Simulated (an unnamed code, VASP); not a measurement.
# SnTe (puckered SnTe bilayer, AB): VASP beside the unnamed code

Aim: how closely do two programs agree when they are given the same cell, functional and k mesh? Of the first pair: The structure shown is the start of the unnamed-code relaxation below; VASP solves that cell, so the two are compared at the walk's first step.

Program: the unnamed code. Level of theory: plane waves, with VASP 6.6.1 beside it; PBE with D3(BJ). Results are calculated unless marked as measured.

## (1) Starting point

The cell holds 8 atoms: 4 Sn and 4 Te. Cell: a = 4.570 Å, b = 4.550 Å, c = 48.962 Å, α = 90.0°, β = 90.0°, γ = 90.0°. Vacuum lies along c.

## (2) the unnamed code: relaxation, PBE with D3(BJ)

The unnamed code runs on its default PAW (the set named soft_2) files.

The two programs are compared at the cell with which this relaxation starts, whose forces are those of its first step.

input.yaml reads:

```yaml
crystal:
  lattice:
    - [4.57, 0.0, 0.0]
    - [0.0, 4.55, 0.0]
    - [0.0, 0.0, 48.9616000003]
  atoms:
    - { symbol: Sn, position: [0.06, 0.0, 0.4084833829] }
    - { symbol: Te, position: [0.44, 0.5, 0.4105257998] }
    - { symbol: Te, position: [0.94, 0.0, 0.4673213294] }
    - { symbol: Sn, position: [0.56, 0.5, 0.4693637463] }
    - { symbol: Sn, position: [0.06, 0.5, 0.5306362537] }
    - { symbol: Te, position: [0.44, 0.0, 0.5326786706] }
    - { symbol: Te, position: [0.94, 0.5, 0.5894742002] }
    - { symbol: Sn, position: [0.56, 0.0, 0.5915166171] }
  periodic: [true, true, false]
kpoints:
  mp_grid: { grid: [8, 8, 1] }
hamiltonian:
  xc: pbe
  dispersion: d3bj
scf:
  occupations: { method: fermi_dirac, width: 0.05 }
  convergence: { dr2_threshold: 1.0e-09 }
relax:
  f_tol: 0.004
  max_steps: 90
  cell: {}
output:
  write_potential: true
  write_density: true
  volumetric_format: npy
```

On the command line:

```sh
dft run input.yaml --threads 4 --pin off --max-ram 16384MiB --backend cpu --events-out ev --progress --plain --runs-dir out
```

Numbers of over 12 decimals in the logs are rounded to 6 here.

Log:

```text
Warning: relax.cell: scf.convergence.dr2_threshold = 1e-9 eV is looser than the 2.225051285e-10 eV advised for a relaxation that steers and ends on the stress (1e-10 eV for each atom of the cell: 8, times the square of relax.cell.stress_2d_tol = 0.05 N/m over 19.0 Å (the atoms' height at the walk's start and 5 Å past either face), 2.637e-2 GPa, over a crystal's default 0.05). What an SCF threshold leaves in a stress goes as its square root, and in the free energy as the threshold itself, and one threshold admits the most on a small cell: [figures from the program's tests cut] Set scf.convergence.dr2_threshold to 2.225051285e-10 eV or tighter. [rest of the remark cut]
Engine: dft, aarch64-unknown-linux-gnu
Pseudopotentials: kind: paw
Pseudopotential: Sn, paw, valence charge 14, recommended cutoff 420 eV (normal), Sn.paw
Pseudopotential: Te, paw, valence charge 16, recommended cutoff 420 eV (normal), Te.paw
Functional definition: PBE
  parameter kappa = 0.804
  parameter beta = 0.066725
  exchange = pbe_x(kappa = kappa, mu = beta*pi^2/3)
  correlation = pbe_c(beta = beta)
Crystal: 8 atoms, lattice volume = 1018.083 Å³
Basis set: ecut = 420 eV, 19891 PW (Γ), exchange–correlation on 64×64×720 points (8 copies of the dense FFT grid, shifted against one another)
Bands: 72, of which v1, the nominal top of the filled ones, is band 60 counted from 1 (59 counted from 0)
Symmetry: 4 space group operations
Space group: Pmc21 (ITA 26), of the structure as read, at distance tolerance 1.0e-4 Å
k-points: 25 of 64 (time reversal used)
Non-local potential: Sn, projectors of the file, l = 0: 2, l = 1: 2, l = 2: 2, l = 3: 2
Non-local potential: Te, projectors of the file, l = 0: 2, l = 1: 2, l = 2: 2, l = 3: 2
PAW form: soft (Blöchl's): semilocal exchange-correlation on the pseudo side does not see the compensation charge
PAW one-centre angular grid: Sn, 590 points (default); XC on 64 Gauss nodes
PAW one-centre angular grid: Te, 590 points (default); XC on 64 Gauss nodes
Initial density: superposition of atomic densities (neutral atoms: chi_scale 0, normalization atom), corrected by the library's trained network
Initial wavefunctions: pseudopotential atomic-orbital guess
Functional: x = pbe(κ = 0.804, μ = 0.219515), c = pbe(β = 0.066725)
SCF iter   1: F=—  HF=-52020.634451 eV  |F-HF|=—  |Δ(HF+E_count)|=         —  Δρ=8.84e-4  dr2=3.93e-2  ethr=1.77e-3  ⟨swp⟩=15.5  Hψ=10873  notcnv=0  defer=18
preconditioner: auto → Resta (q_TF=auto, 1.910 Å⁻¹)  ε∞=1.9  [insulator: Δε(μ)=1.112 eV  Ē_g=7.895 eV  σ=0.050 eV  W_gap=1.00  n_scr=112 (ndim 8)  ℏωp=7.4 eV  f_vac=0.730  D(μ)=0.00/eV (n_scr^D=0)  ε∞_Penn≈1.9  vacuum switching on, ρ_ref=4.5e-3 e/Å³]
SCF iter   2: F=—  HF=-52020.640340 eV  |F-HF|=—  |Δ(HF+E_count)|=   5.89e-3  Δρ=7.04e-4  dr2=8.37e-2  ethr=3.28e-5  ⟨swp⟩=5.0  Hψ=4868  notcnv=0  defer=102
SCF iter   3: F=—  HF=-52020.632331 eV  |F-HF|=—  |Δ(HF+E_count)|=   8.01e-3  Δρ=3.34e-4  dr2=4.40e-3  ethr=3.28e-5  ⟨swp⟩=2.9  Hψ=2234  notcnv=0  defer=102
SCF iter   4: F=—  HF=-52020.632408 eV  |F-HF|=—  |Δ(HF+E_count)|=   7.65e-5  Δρ=1.21e-4  dr2=2.05e-4  ethr=3.67e-6  ⟨swp⟩=3.0  Hψ=2305  notcnv=0  defer=102
SCF iter   5: F=—  HF=-52020.632533 eV  |F-HF|=—  |Δ(HF+E_count)|=   1.25e-4  Δρ=4.12e-5  dr2=1.96e-5  ethr=1.71e-7  ⟨swp⟩=3.3  Hψ=3460  notcnv=0  defer=102
SCF iter   6: F=—  HF=-52020.632477 eV  |F-HF|=—  |Δ(HF+E_count)|=   5.54e-5  Δρ=1.24e-5  dr2=2.04e-6  ethr=1.63e-8  ⟨swp⟩=3.2  Hψ=3839  notcnv=0  defer=102
SCF iter   7: F=—  HF=-52020.632533 eV  |F-HF|=—  |Δ(HF+E_count)|=   5.51e-5  Δρ=3.46e-6  dr2=1.66e-7  ethr=1.70e-9  ⟨swp⟩=3.5  Hψ=3855  notcnv=0  defer=102
SCF iter   8: F=—  HF=-52020.632533 eV  |F-HF|=—  |Δ(HF+E_count)|=   1.05e-7  Δρ=1.02e-6  dr2=1.26e-8  ethr=1.38e-10  ⟨swp⟩=3.0  Hψ=3593  notcnv=0  defer=102
SCF iter   9: F=—  HF=-52020.632533 eV  |F-HF|=—  |Δ(HF+E_count)|=   9.47e-9  Δρ=3.38e-7  dr2=2.16e-9  ethr=1.05e-11  ⟨swp⟩=3.1  Hψ=3778  notcnv=0  defer=102
SCF iter  10: F=-52020.632533 eV  HF=-52020.632533 eV  |F-HF|=7.28e-12  |Δ(HF+E_count)|=  8.29e-10  Δρ=8.32e-8  dr2=1.11e-10  ethr=1.00e-12  ⟨swp⟩=11.9  Hψ=12456  notcnv=0
SCF 1 converged in 10 iterations: F = -52020.632533 eV  dr2 = 1.11e-10
  greatest PAW one-centre occupation: 0.998 electrons in one spin orbital (limit 2), on the Te atom at site 5 (counted from 0), in its partial waves of l = 2
[...]
WARN: The input density's exchange-correlation potential varies sharply where the density is thin. Do not read a vacuum level from v_tot or v_xc, or from such a field of the output density. On a cell that repeats whose density bears no net charge and no dipole along the vacuum's axis use v_es (v_loc + v_h of the components); under efield.dipole_correction with no amplitude use v_es + v_field, which holds any external [...]
dispersion: the relaxed geometry stands within reach of a switch of an atom's C6, across which e_disp changes (each atom's share, over what another start of this relaxation can change, by strains that relax.cell.fix and crystal.periodic leave, which move a neighbour at the mean distance by 0.05 Å at the most, and each atom moved with its periodic images by 0.025 Å at the most, and none along a coordinate that relax.c [...]
SCF converged after 7 iterations
an eigenvalue changed by more than its tolerance at an iteration that met the thresholds in force, so the SCF went on 1 time: the last check found none over its tolerance
Free energy (F): -52021.165927 eV
Harris-Foulkes:  -52021.165927 eV  (|F-HF|=2.50e-8)
Internal energy: -52021.165903 eV  (E = F + TS)
E sigma→0 (E₀):  -52021.165915 eV
Entropy (-TS):   -0.000023 eV (-0.003 meV/atom)
Fermi energy:    -3.907649 eV
--- Per-component energies (eV) ---
  E_band       = -3021.794360
  E_kinetic    = 1459.818207
  E_local      = -511698.901175  (includes V_loc(G=0)·N_el)
  E_nonlocal   = -1372.059845
  E_hartree    = 256155.617830
  E_xc         = -2027.374054
  E_vxc        = -798.973865  (∫ρ·V_xc dr)
  E_paw        = -35183.402107  (= ΣΔE_a)
  E_vpaw       = -2922.914378  (= ΣTr[D̂ρ^β])
  E_aug_tail   = -0.000769  (compensation charges beyond the density's cutoff)
  E_ewald      = 240647.731098
  E_disp       = -2.595088  (pairwise vdW)
  E_smearing   = -0.000023  (= −TS)
  E_closure    = -0.000000  (closes the sum)
  Σ components = -52021.165927   (vs F -52021.165927, Δ=0.00e0)
--- Forces (eV/Å), atoms counted from 1 ---
  atom   1  Sn     0.00157189     0.00000000     0.00294275
  atom   2  Te    -0.00202523     0.00000000    -0.00350500
  atom   3  Te     0.00103446     0.00000000    -0.00348634
  atom   4  Sn    -0.00058147     0.00000000     0.00348076
  atom   5  Sn    -0.00058147     0.00000000    -0.00348076
  atom   6  Te     0.00103446     0.00000000     0.00348634
  atom   7  Te    -0.00202523     0.00000000     0.00350500
  atom   8  Sn     0.00157189     0.00000000    -0.00294275
  max |Σ_I F_I| component: 6.74e-7 eV/Å
--- 2D stress c σ (N/m, compression-positive) ---
       -0.013392       0.000000       0.000000
        0.000000      -0.007660       0.000000
        0.000000       0.000000       0.000000
  P = ½ c Tr σ = -0.0105 N/m
--- Band table (eV; the first three rows and the last of 25) ---
  k-point 0: bands = [... 56 lower, -5.9022, -5.7495, -5.0543, -4.9012, -3.3040, -2.0373, -1.6866, -1.6551, ... 8 higher]
  k-point 1: bands = [... 56 lower, -5.7175, -5.6393, -5.0463, -4.8841, -3.3347, -1.9673, -1.7656, -1.4973, ... 8 higher]
  k-point 2: bands = [... 56 lower, -5.4522, -5.3658, -4.9630, -4.8713, -3.3126, -2.7515, -2.5023, -2.3672, ... 8 higher]
  k-point 24: bands = [... 56 lower, -5.9139, -5.9139, -5.9036, -5.9036, -1.8659, -1.8659, -1.7115, -1.7115, ... 8 higher]
  the weakly bound empty levels are not read free of the cell's end (no_gap_told)
--- Relaxed structure (11 steps of the walk, 11 accepted, 1 SCFs on fresh bases) ---
  F+E_penalty+E_count = -52021.16592664 eV   max|allowed force component| = 3.505e-3 eV/Å   (the final SCF, on the basis selected at the relaxed cell)
  cell:  # Å, volume = 1046.9106 Å³
    - [4.739452, 0.0, 0.0]
    - [0.0, 4.511551, 0.0]
    - [0.0, 0.0, 48.9616000003]
  atoms:
    - { symbol: Sn, position: [0.031158, 0, 0.407432] }
    - { symbol: Te, position: [0.469456, 0.500000, 0.406096] }
    - { symbol: Te, position: [0.968742, 0, 0.466901] }
    - { symbol: Sn, position: [0.530644, 0.500000, 0.466007] }
    - { symbol: Sn, position: [0.030644, 0.500000, 0.533993] }
    - { symbol: Te, position: [0.468742, 0, 0.533099] }
    - { symbol: Te, position: [0.969456, 0.500000, 0.593904] }
    - { symbol: Sn, position: [0.531158, 0, 0.592568] }
```

Run time: 12 min. Hardware: 4 threads of Arm Neoverse V1, shared host; peak memory 2.6 GiB.

## (3) VASP: single point, PBE with D3(BJ), start cell, pair 1

The same cell, functional, mesh and smearing now go to VASP, with its own data sets.

Lines of VASP's logs that name or quote its potential files are left out.

INCAR reads:

```
SYSTEM = SnTe
PREC = Accurate
ENCUT = 400
EDIFF = 1E-06
NELM = 120
ISMEAR = -1
SIGMA = 0.05
LREAL = .FALSE.
ALGO = Normal
GGA = PE
IVDW = 12
NBANDS = 49
LORBIT = 11
LWAVE = .FALSE.
LCHARG = .FALSE.
ISIF = 2
LDIPOL = .TRUE.
IDIPOL = 3
DIPOL = 0.5 0.5 0.5
LVHAR = .TRUE.
LASPH = .TRUE.
GGA_COMPAT = .FALSE.
EFERMI = MIDGAP
NELMDL = -8
KPAR = 2
```

POSCAR reads:

```
SnTe
1.0
    4.5700000000      0.0000000000      0.0000000000
    0.0000000000      4.5500000000      0.0000000000
    0.0000000000      0.0000000000     48.9616000000
Sn Te
4 4
Direct
    0.0600000000      0.0000000000      0.4084833829
    0.5600000000      0.5000000000      0.4693637463
    0.0600000000      0.5000000000      0.5306362537
    0.5600000000      0.0000000000      0.5915166171
    0.4400000000      0.5000000000      0.4105257998
    0.9400000000      0.0000000000      0.4673213294
    0.4400000000      0.0000000000      0.5326786706
    0.9400000000      0.5000000000      0.5894742002
```

KPOINTS reads:

```
Automatic mesh
0
Gamma
8 8 1
0 0 0
```

The projector-augmented-wave data sets are Sn_d and Te (PBE family, release 64).

On the command line:

```sh
mpirun -np 2 vasp_std
```

Log:

```text
[banner, memory and clock lines left out]
running    2 mpi-ranks, on    1 nodes
 distrk:  each k-point on    1 cores,    2 groups
 distr:  one band on    1 cores,    1 groups

 POSCAR found type information on POSCAR SnTe
 POSCAR found :  2 types and       8 ions
 LDA part: xc-table for (Slater+PW92), standard interpolation
 POSCAR, INCAR and KPOINTS ok, starting setup
 FFT: planning ... GRIDC
 FFT: planning ... GRID_SOFT
 FFT: planning ... GRID
 WAVECAR not read
 entering main loop
       N       E                     dE             d eps       ncg     rms          rms(c)
DAV:   1     0.549968413321E+03    0.54997E+03   -0.29834E+04  3106   0.106E+03
DAV:   2     0.296157350598E+02   -0.52035E+03   -0.50870E+03  2994   0.268E+02
DAV:   3    -0.267733771744E+02   -0.56389E+02   -0.55550E+02  2991   0.109E+02
DAV:   4    -0.293647418690E+02   -0.25914E+01   -0.25789E+01  3038   0.262E+01
DAV:   5    -0.294714209787E+02   -0.10668E+00   -0.10662E+00  3459   0.489E+00
DAV:   6    -0.294739964754E+02   -0.25755E-02   -0.25753E-02  3643   0.807E-01
DAV:   7    -0.294740742846E+02   -0.77809E-04   -0.77806E-04  3828   0.124E-01
DAV:   8    -0.294740769990E+02   -0.27144E-05   -0.27137E-05  3634   0.218E-02    0.102E+01
DAV:   9    -0.292149410410E+02    0.25914E+00   -0.39350E-01  3104   0.325E+00    0.675E+00
DAV:  10    -0.292016025072E+02    0.13339E-01   -0.42924E-01  3250   0.304E+00    0.109E+00
DAV:  11    -0.291830555019E+02    0.18547E-01   -0.59549E-02  2768   0.145E+00    0.965E-01
DAV:  12    -0.291831928687E+02   -0.13737E-03   -0.64650E-03  3017   0.295E-01    0.706E-01
DAV:  13    -0.291816830739E+02    0.15098E-02   -0.12199E-03  3515   0.177E-01    0.417E-01
DAV:  14    -0.291807067662E+02    0.97631E-03   -0.11825E-03  3265   0.163E-01    0.148E-01
[...]
DAV:  22    -0.291811500013E+02   -0.46851E-04   -0.24188E-06  2030   0.317E-03    0.124E-02
DAV:  23    -0.291811804185E+02   -0.30417E-04   -0.77139E-07  1717   0.438E-03    0.206E-03
DAV:  24    -0.291811985091E+02   -0.18091E-04   -0.97021E-07  1826   0.306E-03    0.459E-03
DAV:  25    -0.291812049523E+02   -0.64432E-05   -0.13048E-07  1655   0.149E-03    0.465E-03
DAV:  26    -0.291812069146E+02   -0.19623E-05   -0.81930E-08  1667   0.104E-03    0.300E-03
DAV:  27    -0.291812091945E+02   -0.22799E-05   -0.67516E-08  1581   0.987E-04    0.514E-04
DAV:  28    -0.291812101989E+02   -0.10044E-05   -0.16757E-08  1577   0.547E-04    0.135E-04
DAV:  29    -0.291812109452E+02   -0.74634E-06   -0.61579E-09  1586   0.395E-04
   1 F= -.31870562E+02 E0= -.31870559E+02  d E =-.522918E-05
```

OUTCAR, selected parts (step 3):

```text
ion  position               nearest neighbor table
   1  0.060  0.000  0.408-   5 2.86   5 2.86   6 2.93   5 3.64   5 3.64
   2  0.560  0.500  0.469-   6 2.86   6 2.86   5 2.93   6 3.64   6 3.64
   3  0.060  0.500  0.531-   7 2.86   7 2.86   8 2.93   7 3.64   7 3.64
   4  0.560  0.000  0.592-   8 2.86   8 2.86   7 2.93   8 3.64   8 3.64
   5  0.440  0.500  0.411-   1 2.86   1 2.86   2 2.93   1 3.64   1 3.64
   6  0.940  0.000  0.467-   2 2.86   2 2.86   1 2.93   2 3.64   2 3.64
   7  0.440  0.000  0.533-   3 2.86   3 2.86   4 2.93   3 3.64   3 3.64
   8  0.940  0.500  0.589-   4 2.86   4 2.86   3 2.93   4 3.64   4 3.64

  LATTYP: Found a simple orthorhombic cell.
 ALAT       =     4.5500000000
 B/A-ratio  =     1.0043956044
 C/A-ratio  =    10.7607912088

 Subroutine GETGRP returns: Found  4 space group operations
 (whereof  2 operations were pure point group operations)

The static configuration has the point symmetry C_1h.
 The point group associated with its full space group is C_2v.

 Found     25 irreducible k-points:

   k-points           NKPTS =     25   k-points in BZ     NKDIM =     25   number of bands    NBANDS=     49

   dimension x,y,z NGX =    30 NGY =   30 NGZ =  320
   dimension x,y,z NGXF=    60 NGYF=   60 NGZF=  640

   ENCUT  =  400.0 eV  29.40 Ry    5.42 a.u.   7.45  7.42 79.84*2*pi/ulx,y,z

   NELECT =      80.0000    total number of electrons

 k-points in reciprocal lattice and weights: Automatic mesh
   0.00000000  0.00000000  0.00000000       0.016
   0.12500000  0.00000000  0.00000000       0.031
   0.25000000  0.00000000  0.00000000       0.031
   0.37500000  0.00000000  0.00000000       0.031
   0.50000000  0.00000000  0.00000000       0.016
   0.00000000  0.12500000  0.00000000       0.031
   0.12500000  0.12500000  0.00000000       0.062
   0.25000000  0.12500000  0.00000000       0.062
   0.37500000  0.12500000  0.00000000       0.062
[...]
0.37500000  0.50000000  0.00000000       0.031
   0.50000000  0.50000000  0.00000000       0.016

 dipolmoment           0.000000      0.000000     -0.000000 electrons x Angstroem

 average (electrostatic) potential at core
       1-108.5913       2-108.6665       3-108.6665       4-108.5913       5 -95.8805
       6 -95.9642       7 -95.9642       8 -95.8805

 E-fermi :  -1.3873

 k-point     1 :       0.0000    0.0000    0.0000
  band No.  band energies     occupation
    ...
     36      -3.6996      2.00000
     37      -3.0502      2.00000
     38      -2.9370      2.00000
     39      -2.1739      2.00000
     40      -1.9578      1.99998
     41      -0.8013      0.00002
     42      -0.0017      0.00000
     43       0.2570      0.00000
     44       0.5074      0.00000
     45       0.7187      0.00000
    ...

 k-point     2 :       0.1250    0.0000    0.0000
  band No.  band energies     occupation
    ...
     36      -3.6592      2.00000
     37      -2.8542      2.00000
     38      -2.8151      2.00000
     39      -2.1565      2.00000
     40      -2.0894      2.00000
     41      -0.7379      0.00000
     42       0.0169      0.00000
     43       0.3995      0.00000
     44       0.4626      0.00000
     45       0.7511      0.00000
    ...

 k-point     3 :       0.2500    0.0000    0.0000
  band No.  band energies     occupation
    ...
     36      -3.5917      2.00000
     37      -2.7029      2.00000
     38      -2.7026      2.00000
     39      -2.1239      2.00000
     40      -2.0322      1.99999
     41      -0.5573      0.00000
     42      -0.5500      0.00000
     43       0.0453      0.00000
     44       0.3050      0.00000
     45       0.7303      0.00000
    ...

 Edisp (eV)   -2.68935

  Total       6.60186     6.14938     1.65984     0.00000     0.00000     0.00000
  in kB      10.38947     9.67740     2.61212     0.00000     0.00000     0.00000
  external pressure =        7.56 kB  Pullay stress =        0.00 kB

  energy-cutoff  :      400.00
  volume of cell :     1018.08
      direct lattice vectors                 reciprocal lattice vectors
     4.570000000  0.000000000  0.000000000     0.218818381  0.000000000  0.000000000
     0.000000000  4.550000000  0.000000000     0.000000000  0.219780220  0.000000000
     0.000000000  0.000000000 48.961600000     0.000000000  0.000000000  0.020424169

 POSITION                                       TOTAL-FORCE (eV/Angst)
 -----------------------------------------------------------------------------------
      0.27420      0.00000     20.00000        -0.989760      0.000000     -0.176958
      2.55920      2.27500     22.98080        -0.894777      0.000000      0.277125
      0.27420      2.27500     25.98080        -0.894777      0.000000     -0.277125
      2.55920      0.00000     28.96160        -0.989760      0.000000      0.176958
      2.01080      2.27500     20.10000         0.963703      0.000000     -0.109665
      4.29580      0.00000     22.88080         0.920834      0.000000     -0.008839
      2.01080      0.00000     26.08080         0.920834      0.000000      0.008839
      4.29580      2.27500     28.86160         0.963703      0.000000      0.109665
 -----------------------------------------------------------------------------------
    total drift:                                0.006421      0.000000     -0.000013

  FREE ENERGIE OF THE ION-ELECTRON SYSTEM (eV)
  ---------------------------------------------------
  free  energy   TOTEN  =       -31.8705618670 eV

  energy  without entropy=      -31.8705566378  energy(sigma->0) =      -31.87055925

 vacuum level on the upper side and lower side of the slab         2.634         2.634

 total charge
# of ion       s       p       d       tot
------------------------------------------
    1        1.342   0.842   9.981  12.164
    2        1.330   0.840   9.989  12.159
    3        1.330   0.840   9.989  12.159
    4        1.342   0.842   9.981  12.164
    5        1.381   2.006   0.028   3.415
    6        1.384   1.994   0.032   3.411
    7        1.384   1.994   0.032   3.411
    8        1.381   2.006   0.028   3.415
--------------------------------------------------
tot         10.874  11.365  40.058  62.297

[... 3 further parts left out ...]
```

[end of part 1 of 2]

[Lines on the potential files, build, host, timing and source positions are cut from VASP's logs without a mark.]

[Logs are printed without paths, hosts, clocks, repeated set-up lines and the standing remarks that a program may print on its own settings, such as how far it seeks lower states.]

[Hosts, paths, dates, database ids (printed as entryN), source tags and the programs' standing remarks are cut or masked in the printed files.]

[VASP runs that did not converge can be left out without a line of their own.]
